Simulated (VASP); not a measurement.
# 1T-HfTe2 monolayer and its bilayer, part 4 of 5

What are the lattice, gap and band positions of 1T-HfTe2 monolayer, and what does a second sheet change?

VASP 6.6.1, plane waves and PAW; the level of theory is named at each step.

So far. Step 10 (A rigid stacking): Energy at zero smearing: -25.82742 eV.

## 11. A rigid stacking

Level of this step: optB86b-vdW; plane waves and PAW (Hf, Te) (VASP).

The input, INCAR:

```
SYSTEM = HfTe2
PREC = Normal
ENCUT = 350
EDIFF = 1E-05
NELM = 120
ISMEAR = 0
SIGMA = 0.03
LREAL = .FALSE.
ALGO = Fast
GGA = MK
AGGAC = 0
LUSE_VDW = .TRUE.
PARAM1 = 0.1234
PARAM2 = 1
LASPH = .TRUE.
NBANDS = 22
LORBIT = 11
LWAVE = .FALSE.
LCHARG = .FALSE.
KPAR = 4
IDIPOL = 3
LDIPOL = .TRUE.
DIPOL = 0.5 0.5 0.5
```

The input, POSCAR:

```
HfTe2
1.0
    3.9286844740      0.0000000000      0.0000000000
   -1.9643422370      3.4023405580      0.0000000000
    0.0000000000      0.0000000000     27.1980094416
Hf Te
2 4
Direct
    0.0000000000      0.0000000000      0.3777667000
    0.6666666700      0.3333333300      0.6222333000
    0.3333333300      0.6666666700      0.3125228700
    0.6666666700      0.3333333300      0.4430105400
    1.0000000000      0.0000000000      0.5569894600
    0.3333333300      0.6666666700      0.6874771300
```

The input, KPOINTS:

```
Automatic mesh
0
Gamma
9 9 1
0 0 0
```

Potentials, in the order of the species: Hf and Te (PBE family, release 64).

Started as:

```console
$ mpirun -np 4 vasp_std
```

The program printed:

```text
[... set-up lines as in an earlier step ...]
 entering main loop
       N       E                     dE             d eps       ncg     rms          rms(c)
DAV:   1     0.165414617345E+03    0.16541E+03   -0.82308E+03   528   0.780E+02
DAV:   2    -0.105780818705E+02   -0.17599E+03   -0.17038E+03   786   0.154E+02
DAV:   3    -0.273899259734E+02   -0.16812E+02   -0.16626E+02   660   0.548E+01
DAV:   4    -0.281627583017E+02   -0.77283E+00   -0.77077E+00   842   0.132E+01
[...]
RMM:  16    -0.261917398699E+02    0.13548E-03   -0.12559E-04   621   0.400E-02    0.182E-02
RMM:  17    -0.261918147417E+02   -0.74872E-04   -0.20667E-04   691   0.476E-02    0.424E-02
RMM:  18    -0.261918168397E+02   -0.20980E-05   -0.26236E-05   462   0.225E-02
   1 F= -.26191817E+02 E0= -.26191136E+02  d E =-.136118E-02
```

The job ended after 1.8 min (4 MPI ranks of Intel Xeon Platinum 8488C (Sapphire Rapids), shared host; peak memory 1.8 GiB; 7.2 min of CPU time).

Parts of OUTCAR (step 11):

```text
  Total       -0.1531710     -0.1531710      0.8774700      0.0000000      0.0000000      0.0000000
  in kB       -0.6750330     -0.6750330      3.8670592      0.0000000      0.0000000      0.0000000
  external PRESSURE =       0.8389977 kB  Pullay stress =       0.0000000 kB

 POSITION                                       TOTAL-FORCE (eV/Angst)
 -----------------------------------------------------------------------------------
      0.00000      0.00000     10.27450         0.000000      0.000000     -0.014396
      1.96434      1.13411     16.92351        -0.000000      0.000000      0.014396
     -0.00000      2.26823      8.50000         0.000000     -0.000000     -0.033490
      1.96434      1.13411     12.04900        -0.000000      0.000000     -0.145054
      0.00000      0.00000     15.14900         0.000000     -0.000000      0.145054
     -0.00000      2.26823     18.69801        -0.000000      0.000000      0.033490
 -----------------------------------------------------------------------------------
    total drift:                                0.000006     -0.000004      0.000001

  FREE ENERGIE OF THE ION-ELECTRON SYSTEM (eV)
  ---------------------------------------------------
  free  energy   TOTEN  =       -26.1918168397 eV

  energy  without entropy=      -26.1904556596  energy(sigma->0) =      -26.19113625

[... 2 parts as in an earlier step ...]

[... 1 further part left out ...]
[key lines of the parts left out:]
E-fermi :   0.1451
```

Energy at zero smearing: -26.19114 eV.

## 12. A rigid stacking

INCAR is that of step 11.

The input, POSCAR:

```
HfTe2
1.0
    3.9286844740      0.0000000000      0.0000000000
   -1.9643422370      3.4023405580      0.0000000000
    0.0000000000      0.0000000000     27.1980094416
Hf Te
2 4
Direct
    0.0000000000      0.0000000000      0.3777667000
    0.0000000000      0.0000000000      0.6222333000
    0.3333333300      0.6666666700      0.3125228700
    0.6666666700      0.3333333300      0.4430105400
    0.6666666700      0.3333333300      0.5569894600
    0.3333333300      0.6666666700      0.6874771300
```

KPOINTS is that of step 11.

Started as:

```console
$ mpirun -np 4 vasp_std
```

The program printed:

```text
[... set-up lines as in an earlier step ...]
 entering main loop
       N       E                     dE             d eps       ncg     rms          rms(c)
DAV:   1     0.166943851386E+03    0.16694E+03   -0.82285E+03   528   0.780E+02
DAV:   2    -0.102568575670E+02   -0.17720E+03   -0.17182E+03   818   0.154E+02
DAV:   3    -0.269843796866E+02   -0.16728E+02   -0.16561E+02   674   0.544E+01
DAV:   4    -0.277513742317E+02   -0.76699E+00   -0.76363E+00   850   0.129E+01
[...]
RMM:  16    -0.258343400582E+02    0.92650E-04   -0.18395E-05   447   0.198E-02    0.198E-02
RMM:  17    -0.258342943533E+02    0.45705E-04   -0.15800E-04   692   0.457E-02    0.245E-02
RMM:  18    -0.258342946155E+02   -0.26220E-06   -0.70813E-06   380   0.129E-02
   1 F= -.25834295E+02 E0= -.25833722E+02  d E =-.114591E-02
```

Run time: 1.8 min. Hardware: 4 MPI ranks; peak memory 1.8 GiB; 7 min of CPU time.

OUTCAR, selected parts (step 12):

```text
  Total       -0.3651039     -0.3651039      3.6524798      0.0000000      0.0000000      0.0000000
  in kB       -1.6090333     -1.6090333     16.0966814      0.0000000      0.0000000      0.0000000
  external PRESSURE =       4.2928716 kB  Pullay stress =       0.0000000 kB

 POSITION                                       TOTAL-FORCE (eV/Angst)
 -----------------------------------------------------------------------------------
      0.00000      0.00000     10.27450        -0.000000      0.000000      0.107300
      0.00000      0.00000     16.92351        -0.000000      0.000000     -0.107300
     -0.00000      2.26823      8.50000         0.000000     -0.000000     -0.079558
      1.96434      1.13411     12.04900         0.000000     -0.000000     -1.158833
      1.96434      1.13411     15.14900         0.000000     -0.000000      1.158833
     -0.00000      2.26823     18.69801        -0.000000     -0.000000      0.079558
 -----------------------------------------------------------------------------------
    total drift:                               -0.000001      0.000001     -0.000000

  FREE ENERGIE OF THE ION-ELECTRON SYSTEM (eV)
  ---------------------------------------------------
  free  energy   TOTEN  =       -25.8342946155 eV

  energy  without entropy=      -25.8331487070  energy(sigma->0) =      -25.83372166

[... 2 parts as in an earlier step ...]

[... 1 further part left out ...]
[key lines of the parts left out:]
E-fermi :   0.1309
```

Energy at zero smearing: -25.83372 eV.

## 13. A rigid stacking

INCAR is that of step 12.

The input, POSCAR:

```
HfTe2
1.0
    3.9286844740      0.0000000000      0.0000000000
   -1.9643422370      3.4023405580      0.0000000000
    0.0000000000      0.0000000000     27.1980094416
Hf Te
2 4
Direct
    0.0000000000      0.0000000000      0.3777667000
    0.3333333300      0.6666666700      0.6222333000
    0.3333333300      0.6666666700      0.3125228700
    0.6666666700      0.3333333300      0.4430105400
    0.0000000000      1.0000000000      0.5569894600
    0.6666666700      0.3333333300      0.6874771300
```

KPOINTS is that of step 12.

Started as:

```console
$ mpirun -np 4 vasp_std
```

The program printed:

```text
[... set-up lines as in an earlier step ...]
 entering main loop
       N       E                     dE             d eps       ncg     rms          rms(c)
DAV:   1     0.165556687206E+03    0.16556E+03   -0.82347E+03   528   0.780E+02
DAV:   2    -0.108562462809E+02   -0.17641E+03   -0.17074E+03   832   0.154E+02
DAV:   3    -0.274509087897E+02   -0.16595E+02   -0.16428E+02   680   0.541E+01
DAV:   4    -0.281904834416E+02   -0.73957E+00   -0.73738E+00   828   0.128E+01
[...]
RMM:  20    -0.262192325406E+02   -0.11780E-04   -0.39734E-06   355   0.787E-03    0.333E-03
RMM:  21    -0.262192556878E+02   -0.23147E-04   -0.67608E-06   341   0.753E-03    0.186E-03
RMM:  22    -0.262192648407E+02   -0.91529E-05   -0.23966E-06   246   0.563E-03
   1 F= -.26219265E+02 E0= -.26218613E+02  d E =-.130349E-02
```

Elapsed: 2.3 min, on 4 MPI ranks; peak memory 1.8 GiB.

From OUTCAR (step 13):

```text
  Total        0.0138810      0.0138810      0.4395257      0.0000000      0.0000000      0.0000000
  in kB        0.0611745      0.0611745      1.9370142      0.0000000      0.0000000      0.0000000
  external PRESSURE =       0.6864544 kB  Pullay stress =       0.0000000 kB

 POSITION                                       TOTAL-FORCE (eV/Angst)
 -----------------------------------------------------------------------------------
      0.00000      0.00000     10.27450        -0.000000      0.000000     -0.061289
     -0.00000      2.26823     16.92351        -0.000000      0.000000     -0.032783
     -0.00000      2.26823      8.50000         0.000000     -0.000000      0.012966
      1.96434      1.13411     12.04900         0.000000     -0.000000     -0.075947
      0.00000      0.00000     15.14900        -0.000000     -0.000000      0.132171
      1.96434      1.13411     18.69801         0.000000      0.000000      0.024882
 -----------------------------------------------------------------------------------
    total drift:                               -0.000010      0.000007      0.000473

  FREE ENERGIE OF THE ION-ELECTRON SYSTEM (eV)
  ---------------------------------------------------
  free  energy   TOTEN  =       -26.2192648407 eV

  energy  without entropy=      -26.2179613537  energy(sigma->0) =      -26.21861310

[... 2 parts as in an earlier step ...]

[... 1 further part left out ...]
[key lines of the parts left out:]
E-fermi :   0.2056
```

Energy at zero smearing: -26.21861 eV.

## 14. Relaxing the bilayer

The lowest stacking relaxes at the monolayer's lattice.

INCAR: that of step 13 with these lines changed.

```diff
@@ -3,3 +3,3 @@
 ENCUT = 350
-EDIFF = 1E-05
+EDIFF = 1E-07
 NELM = 120
@@ -20,2 +20,8 @@
 KPAR = 4
+IBRION = 2
+NSW = 70
+ISIF = 2
+EDIFFG = -0.004
+POTIM = 0.8
+MAXMIX = 40
 IDIPOL = 3
```

The input, POSCAR:

```
HfTe2
1.0
    3.9286844740      0.0000000000      0.0000000000
   -1.9643422370      3.4023405580      0.0000000000
    0.0000000000      0.0000000000     27.1980094416
Hf Te
2 4
Direct
    0.0000000000      0.0000000000      0.3777667000
    0.0000000000      0.0000000000      0.6222333000
    0.3333333300      0.6666666700      0.3125228700
    0.6666666700      0.3333333300      0.4430105400
    0.3333333300      0.6666666700      0.5569894600
    0.6666666700      0.3333333300      0.6874771300
```

KPOINTS is that of step 13.

Started as:

```console
$ mpirun -np 4 vasp_std
```

The program printed:

```text
[... set-up lines as in an earlier step ...]
 entering main loop
       N       E                     dE             d eps       ncg     rms          rms(c)
[... 5 cycles as in an earlier step ...]
RMM:   6    -0.264006947340E+02    0.18328E+01   -0.47770E+00   548   0.732E+00    0.842E+00
RMM:   7    -0.262848812925E+02    0.11581E+00   -0.28958E+00   542   0.643E+00    0.166E+00
RMM:   8    -0.262631833511E+02    0.21698E-01   -0.38854E-01   570   0.258E+00    0.123E+00
RMM:   9    -0.262827958433E+02   -0.19612E-01   -0.21385E-01   545   0.154E+00    0.536E-01
RMM:  10    -0.262599744524E+02    0.22821E-01   -0.81576E-02   546   0.112E+00    0.197E-01
RMM:  11    -0.262630460277E+02   -0.30716E-02   -0.35085E-02   703   0.590E-01    0.249E-01
RMM:  12    -0.262617960319E+02    0.12500E-02   -0.26734E-03   538   0.199E-01    0.123E-01
RMM:  13    -0.262611615706E+02    0.63446E-03   -0.23259E-03   582   0.152E-01    0.289E-02
RMM:  14    -0.262609955403E+02    0.16603E-03   -0.73274E-04   689   0.859E-02    0.530E-02
RMM:  15    -0.262608937475E+02    0.10179E-03   -0.87827E-05   651   0.330E-02    0.511E-02
RMM:  16    -0.262607864460E+02    0.10730E-03   -0.17543E-04   564   0.458E-02    0.104E-02
RMM:  17    -0.262608105990E+02   -0.24153E-04   -0.13658E-04   597   0.403E-02    0.244E-02
RMM:  18    -0.262608189404E+02   -0.83413E-05   -0.25456E-05   562   0.206E-02    0.979E-03
RMM:  19    -0.262608395149E+02   -0.20575E-04   -0.25949E-05   567   0.165E-02    0.309E-03
RMM:  20    -0.262608607433E+02   -0.21228E-04   -0.72705E-06   513   0.888E-03    0.271E-03
RMM:  21    -0.262608686663E+02   -0.79230E-05   -0.36721E-06   539   0.566E-03    0.166E-03
RMM:  22    -0.262608775924E+02   -0.89261E-05   -0.61942E-07   438   0.330E-03    0.242E-03
RMM:  23    -0.262608876517E+02   -0.10059E-04   -0.26090E-06   528   0.511E-03    0.150E-03
RMM:  24    -0.262608879186E+02   -0.26693E-06   -0.23914E-07   372   0.193E-03    0.357E-04
RMM:  25    -0.262608898675E+02   -0.19489E-05   -0.54707E-07   385   0.191E-03    0.452E-04
RMM:  26    -0.262608908483E+02   -0.98076E-06   -0.17404E-07   320   0.125E-03    0.845E-04
RMM:  27    -0.262608910507E+02   -0.20242E-06   -0.41085E-08   295   0.826E-04    0.361E-04
RMM:  28    -0.262608910811E+02   -0.30405E-07   -0.16744E-08   256   0.567E-04
   1 F= -.26260891E+02 E0= -.26260265E+02  d E =-.262609E+02
 curvature:   0.00 expect dE= 0.000E+00 dE for cont linesearch  0.000E+00
 trial: gam= 0.00000 g(F)=  0.748E-03 g(S)=  0.000E+00 ort = 0.000E+00 (trialstep = 0.100E+01)
 search vector abs. value=  0.748E-03
 bond charge predicted
       N       E                     dE             d eps       ncg     rms          rms(c)
DAV:   1    -0.262610440817E+02   -0.15303E-03   -0.37563E-02   636   0.923E-01    0.117E-01
RMM:   2    -0.262619065879E+02   -0.86251E-03   -0.59420E-03   546   0.271E-01    0.165E-01
RMM:   3    -0.262611767651E+02    0.72982E-03   -0.58932E-03   528   0.259E-01    0.138E-01
RMM:   4    -0.262612495233E+02   -0.72758E-04   -0.99264E-04   528   0.141E-01    0.103E-01
RMM:   5    -0.262611523709E+02    0.97152E-04   -0.88990E-05   528   0.444E-02    0.510E-02
RMM:   6    -0.262611181681E+02    0.34203E-04   -0.26295E-04   547   0.488E-02    0.166E-02
RMM:   7    -0.262611281929E+02   -0.10025E-04   -0.39276E-05   597   0.257E-02    0.117E-02
RMM:   8    -0.262611549903E+02   -0.26797E-04   -0.20444E-05   623   0.167E-02    0.116E-02
RMM:   9    -0.262611561683E+02   -0.11780E-05   -0.77184E-06   550   0.987E-03    0.466E-03
RMM:  10    -0.262611576172E+02   -0.14489E-05   -0.47877E-06   554   0.673E-03    0.922E-04
RMM:  11    -0.262611580812E+02   -0.46396E-06   -0.11395E-06   500   0.357E-03    0.230E-03
RMM:  12    -0.262611582343E+02   -0.15312E-06   -0.25321E-07   372   0.200E-03    0.503E-04
RMM:  13    -0.262611587578E+02   -0.52356E-06   -0.67878E-08   349   0.122E-03    0.863E-04
RMM:  14    -0.262611589272E+02   -0.16936E-06   -0.45040E-08   317   0.814E-04    0.466E-04
RMM:  15    -0.262611589369E+02   -0.96534E-08   -0.21859E-08   262   0.612E-04
   2 F= -.26261159E+02 E0= -.26260541E+02  d E =-.267856E-03
[... from here on, the cycles between the ionic steps are left out ...]
   3 F= -.26261183E+02 E0= -.26260563E+02  d E =-.291686E-03
   4 F= -.26261265E+02 E0= -.26260652E+02  d E =-.824487E-04
   5 F= -.26261328E+02 E0= -.26260721E+02  d E =-.145455E-03
   6 F= -.26261362E+02 E0= -.26260765E+02  d E =-.179167E-03
   7 F= -.26261400E+02 E0= -.26260803E+02  d E =-.379132E-04
   8 F= -.26261511E+02 E0= -.26260915E+02  d E =-.149352E-03
   9 F= -.26261703E+02 E0= -.26261107E+02  d E =-.341056E-03
  10 F= -.26261966E+02 E0= -.26261371E+02  d E =-.604176E-03
  11 F= -.26262050E+02 E0= -.26261457E+02  d E =-.687829E-03
  12 F= -.26262129E+02 E0= -.26261504E+02  d E =-.793333E-04
 trial-energy change:   -0.000079  1 .order   -0.000089   -0.000510    0.000331
 step:   1.2589(harm=  1.2959)  dis= 0.00345  next Energy=   -26.262198 (dE=-0.148E-03)
 bond charge predicted
       N       E                     dE             d eps       ncg     rms          rms(c)
DAV:   1    -0.262621618416E+02   -0.32728E-04   -0.85479E-03   528   0.416E-01    0.585E-02
RMM:   2    -0.262621909042E+02   -0.29063E-04   -0.33021E-04   529   0.876E-02    0.133E-02
RMM:   3    -0.262621856127E+02    0.52916E-05   -0.49948E-05   548   0.365E-02    0.132E-02
RMM:   4    -0.262621954088E+02   -0.97961E-05   -0.17723E-05   641   0.188E-02    0.161E-02
RMM:   5    -0.262621979500E+02   -0.25412E-05   -0.23694E-06   544   0.674E-03    0.963E-03
RMM:   6    -0.262621980881E+02   -0.13811E-06   -0.55027E-07   419   0.305E-03    0.723E-03
RMM:   7    -0.262621983684E+02   -0.28033E-06   -0.12860E-07   345   0.172E-03    0.268E-03
RMM:   8    -0.262621985199E+02   -0.15151E-06   -0.14592E-07   350   0.148E-03    0.536E-04
RMM:   9    -0.262621987535E+02   -0.23353E-06   -0.63590E-08   330   0.110E-03    0.951E-04
RMM:  10    -0.262621989948E+02   -0.24128E-06   -0.33388E-08   296   0.845E-04    0.150E-04
RMM:  11    -0.262621990458E+02   -0.51018E-07   -0.88472E-09   210   0.504E-04
  13 F= -.26262199E+02 E0= -.26261589E+02  d E =-.149283E-03
 curvature:  -0.75 expect dE=-0.232E-05 dE for cont linesearch -0.963E-07
 trial: gam=-0.05244 g(F)=  0.310E-05 g(S)=  0.000E+00 ort = 0.596E-05 (trialstep = 0.196E+01)
 search vector abs. value=  0.323E-05
 reached required accuracy - stopping structural energy minimisation
```

Run time: 18 min. Hardware: 4 MPI ranks; peak memory 1.9 GiB.

From OUTCAR (step 14):

```text
   NELECT =      32.0000    total number of electrons

 E-fermi :   0.1746

 k-point     1 :       0.0000    0.0000    0.0000
  band No.  band energies     occupation
    ...
      8      -1.8091      2.00000
      9      -1.7712      2.00000
     10      -1.7712      2.00000
     11      -1.7500      2.00000
     12      -0.5165      2.00000
     13       0.5641      0.00000
     14       0.5641      0.00000
     15       0.6942      0.00000
     16       0.6942      0.00000
     17       1.1062      0.00000
    ...

Total vdW correction in eV:      7.0745248

  Total       -0.0988215     -0.0988215     -0.0788325      0.0000000      0.0000000      0.0000000
  in kB       -0.4355119     -0.4355119     -0.3474192      0.0000000      0.0000000      0.0000000
  external PRESSURE =      -0.4061476 kB  Pullay stress =       0.0000000 kB

 POSITION                                       TOTAL-FORCE (eV/Angst)
 -----------------------------------------------------------------------------------
     -0.00000      0.00000     10.23899        -0.000000     -0.000000      0.002887
      0.00000      0.00000     16.95902        -0.000000      0.000000     -0.002887
     -0.00000      2.26823      8.46161        -0.000000     -0.000000      0.000298
      1.96434      1.13411     12.01032        -0.000000      0.000000      0.003413
     -0.00000      2.26823     15.18769         0.000000     -0.000000     -0.003413
      1.96434      1.13411     18.73640         0.000000      0.000000     -0.000298
 -----------------------------------------------------------------------------------
    total drift:                                0.000000      0.000000      0.000000

  FREE ENERGIE OF THE ION-ELECTRON SYSTEM (eV)
  ---------------------------------------------------
  free  energy   TOTEN  =       -26.2621990458 eV

  energy  without entropy=      -26.2609792747  energy(sigma->0) =      -26.26158916

Total vdW correction in eV:      7.0745251

 vacuum level on the upper side and lower side of the slab         4.677         4.677

[... 10 parts as in an earlier step ...]

[... 9 further parts left out ...]
```

CONTCAR:

```
HfTe2
   1.00000000000000
     3.9286844740000002    0.0000000000000000    0.0000000000000000
    -1.9643422370000001    3.4023405580000001    0.0000000000000000
     0.0000000000000000    0.0000000000000000   27.1980094416000000
  Hf              Te
     2     4
Direct
     0.0000000000000000    0.0000000000000000    0.3764611019374059
     0.0000000000000000    0.0000000000000000    0.6235388980625941
     0.3333333300000021    0.6666666699999979    0.3111112132812170
     0.6666666699999979    0.3333333300000021    0.4415882629362758
     0.3333333300000021    0.6666666699999979    0.5584117370637243
     0.6666666699999979    0.3333333300000021    0.6888887867187830
```

Step by step:

```csv
step,energy less that of the first step (eV),largest force (eV/Å)
1,0.0000,0.0556
2,-0.0003,0.0376
3,-0.0003,0.0209
4,-0.0004,0.0166
5,-0.0004,0.0177
6,-0.0005,0.0362
7,-0.0005,0.0357
8,-0.0006,0.0354
9,-0.0008,0.0339
10,-0.0011,0.0304
11,-0.0012,0.0313
12,-0.0012,0.0179
13,-0.0013,0.0034
```

The atoms that moved most (Å):

```csv
atom,dx,dy,dz,length
Te4,0.000,0.000,-0.039,0.039
Te5,0.000,0.000,0.039,0.039
Te6,0.000,0.000,0.038,0.038
Te3,0.000,0.000,-0.038,0.038
Hf1,0.000,0.000,-0.036,0.036
Hf2,0.000,0.000,0.036,0.036
```

Final coordinates:

```cif
data_structure
_symmetry_space_group_name_H-M 'P 1'
_symmetry_Int_Tables_number 1
_cell_length_a 3.9287
_cell_length_b 3.9287
_cell_length_c 27.1980
_cell_angle_alpha 90.000
_cell_angle_beta 90.000
_cell_angle_gamma 120.000
_cell_volume 363.55
loop_
_atom_site_label
_atom_site_type_symbol
_atom_site_fract_x
_atom_site_fract_y
_atom_site_fract_z
_atom_site_occupancy
Hf1 Hf 0.00000 0.00000 0.37646 1
Hf2 Hf 0.00000 0.00000 0.62354 1
Te3 Te 0.33333 0.66667 0.31111 1
Te4 Te 0.66667 0.33333 0.44159 1
Te5 Te 0.33333 0.66667 0.55841 1
Te6 Te 0.66667 0.33333 0.68889 1
```

This step gave:

* electronic cycles: 154
* free energy (TOTEN): -26.26 eV
* energy at zero smearing: -26.26 eV
* Fermi energy: 0.1746 eV
* dipole moment: 0, 0, 0 e·Å

The run ended after 13 ionic steps, 0.001 eV below its first step, once the forces on the free atoms met EDIFFG = -0.004.

(Part 4 of 5 ends here.)

[Lines on the potential files, build, host, timing and source positions are cut from VASP's logs without a mark.]

[Logs are printed without paths, hosts, clocks, repeated set-up lines and the standing remarks that a program may print on its own settings, such as how far it seeks lower states.]

[Hosts, paths, dates, database ids (printed as entryN), source tags and the programs' standing remarks are cut or masked in the printed files.]

[Runs that stopped without an error message from VASP are left out.]

[In band tables of VASP the shares of atoms and orbitals are scaled to a sum of 1 inside the atoms' spheres.]
